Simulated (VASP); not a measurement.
Calculation: LDA (Ceperley-Alder, Perdew-Zunger), VASP's LDA PAW potentials (set 64) (plane waves; VASP 6.6.1).

VASP ran on this input.

KPOINTS:
```
Automatic
0
gamma
 7 7 7
```

INCAR:
```
SYSTEM = Ge
PREC = Accurate
ENCUT = 400
EDIFF = 1E-8
NELM = 100
ALGO = Normal
LREAL = .FALSE.
LASPH = .TRUE.
ISMEAR = 0
SIGMA = 0.05
LMAXMIX = 4
LWAVE = .FALSE.
LCHARG = .FALSE.
IBRION = 1
ISIF = 2
NSW = 30
EDIFFG = -0.001
```

### POSCAR
```
Ge
1
    0.0000000000     2.8258310607     2.8258310607
    2.8258310607    -0.0000000000     2.8258310607
    2.8258310607     2.8258310607     0.0000000000
Ge
2
Direct
  0.0000000000   0.0000000000   0.0000000000
  0.2500000000   0.2500000000   0.2500000000
```

POTCAR, in this order: Ge_d (LDA.64 set). Program: vasp_std.

What VASP printed:

### OSZICAR
```
       N       E                     dE             d eps       ncg     rms          rms(c)
DAV:   1     0.149310335772E+03    0.14931E+03   -0.13478E+04   736   0.364E+03
DAV:   2     0.873888233117E+01   -0.14057E+03   -0.13868E+03   722   0.480E+02
DAV:   3    -0.997102651713E+01   -0.18710E+02   -0.18519E+02   808   0.138E+02
DAV:   4    -0.105350535858E+02   -0.56403E+00   -0.56301E+00   820   0.279E+01
DAV:   5    -0.105445278322E+02   -0.94742E-02   -0.94733E-02   818   0.369E+00    0.331E+00
DAV:   6    -0.104268320587E+02    0.11770E+00   -0.43357E-02   756   0.186E+00    0.191E+00
DAV:   7    -0.103664954969E+02    0.60337E-01   -0.97147E-02   758   0.232E+00    0.142E-01
DAV:   8    -0.103671287686E+02   -0.63327E-03   -0.50448E-03   812   0.898E-01    0.484E-02
DAV:   9    -0.103671540068E+02   -0.25238E-04   -0.11257E-04   890   0.130E-01    0.163E-02
DAV:  10    -0.103671507274E+02    0.32794E-05   -0.12791E-05   928   0.533E-02    0.471E-03
DAV:  11    -0.103671504223E+02    0.30510E-06   -0.13875E-06   764   0.870E-03    0.177E-03
DAV:  12    -0.103671504281E+02   -0.57253E-08   -0.72566E-08   758   0.256E-03
   1 F= -.10367150E+02 E0= -.10367032E+02  d E =-.103672E+02
```

File OUTCAR:
```
------------------------ aborting loop because EDIFF is reached ----------------------------------------
  FORCE on cell =-STRESS in cart. coord.  units (eV):
  Direction    XX          YY          ZZ          XY          YZ          ZX
  --------------------------------------------------------------------------------------
  Total       -0.3695273     -0.3695273     -0.3695273      0.0000000      0.0000000      0.0000000
  in kB      -13.1186328    -13.1186328    -13.1186328      0.0000000      0.0000000      0.0000000
  external PRESSURE =     -13.1186328 kB  Pullay stress =       0.0000000 kB
  volume of cell :       45.13
      direct lattice vectors                 reciprocal lattice vectors
     0.000000000  2.825831061  2.825831061    -0.176939098  0.176939098  0.176939098
     2.825831061  0.000000000  2.825831061     0.176939098 -0.176939098  0.176939098
     2.825831061  2.825831061  0.000000000     0.176939098  0.176939098 -0.176939098
 POSITION                                       TOTAL-FORCE (eV/Angst)
 -----------------------------------------------------------------------------------
      0.00000      0.00000      0.00000         0.000000     -0.000000     -0.000000
      1.41292      1.41292      1.41292        -0.000000      0.000000      0.000000
 -----------------------------------------------------------------------------------
    total drift:                                0.000000      0.000000      0.000000
  FREE ENERGIE OF THE ION-ELECTRON SYSTEM (eV)
  ---------------------------------------------------
  free  energy   TOTEN  =       -10.3671504281 eV

  energy  without entropy=      -10.3669140204  energy(sigma->0) =      -10.36703222

 reached required accuracy - stopping structural energy minimisation
```
(Selected blocks of OUTCAR.)

The compound is Ge in the diamond structure. This cell is one point of a volume scan, at 1.02 of the reference volume. The start is the result of an earlier pass.
